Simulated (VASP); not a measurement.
Computed with r2SCAN meta-GGA, VASP's PBE PAW potentials (set 64) (plane waves; VASP).

The input files of a VASP run:

File KPOINTS:
```
K-points
0
G
  7 7 7
0 0 0
```

### INCAR
```
ALGO=Normal
EDIFF=1E-7
ENCUT=400
ISIF=2
ISMEAR=-5
LASPH=T
LCHARG=F
LEFG=T
LMAXMIX=4
LMIXTAU=T
LORBIT=11
LREAL=F
LWAVE=F
METAGGA=R2SCAN
NEDOS=601
NELM=100
PREC=Accurate
SYSTEM=Mg2Sn
```

KPOINTS_OPT:
```
k-points along high-symmetry lines
10
Line-mode
Reciprocal
  0.000000   0.000000   0.000000 ! GAMMA
  0.500000   0.000000   0.500000 ! X

  0.500000   0.000000   0.500000 ! X
  0.625000   0.250000   0.625000 ! U

  0.375000   0.375000   0.750000 ! K
  0.000000   0.000000   0.000000 ! GAMMA

  0.000000   0.000000   0.000000 ! GAMMA
  0.500000   0.500000   0.500000 ! L

  0.500000   0.500000   0.500000 ! L
  0.500000   0.250000   0.750000 ! W

  0.500000   0.250000   0.750000 ! W
  0.500000   0.000000   0.500000 ! X
```

POSCAR:
```
Mg2Sn
6.745810
  0.0000000000   0.4999999832   0.4999999832
  0.4999999832   0.0000000000   0.4999999832
  0.4999999832   0.4999999832   0.0000000000
Mg Sn
2 1
Cartesian
  0.2499999916   0.2499999916   0.2499999916
  0.7499999748   0.7499999748   0.7499999748
  0.0000000000   0.0000000000   0.0000000000
```

POTCAR, in this order: Mg Sn_d (PBE.64 set). Program: vasp_std.

What will the output report for the number of irreducible k-points (NKPTS), number of bands (NBANDS), largest plane-wave count, number of space-group operations, FFT grid (NGX, NGY, NGZ)?

| Quantity | Value |
|---|---|
| number of irreducible k-points (NKPTS) | 20 |
| number of bands (NBANDS) | 13 |
| largest plane-wave count | 1411 |
| number of space-group operations | 48 |
| FFT grid (NGX, NGY, NGZ) | 32 × 32 × 32 |

The compound is Mg2Sn in the antifluorite structure. It was relaxed first.
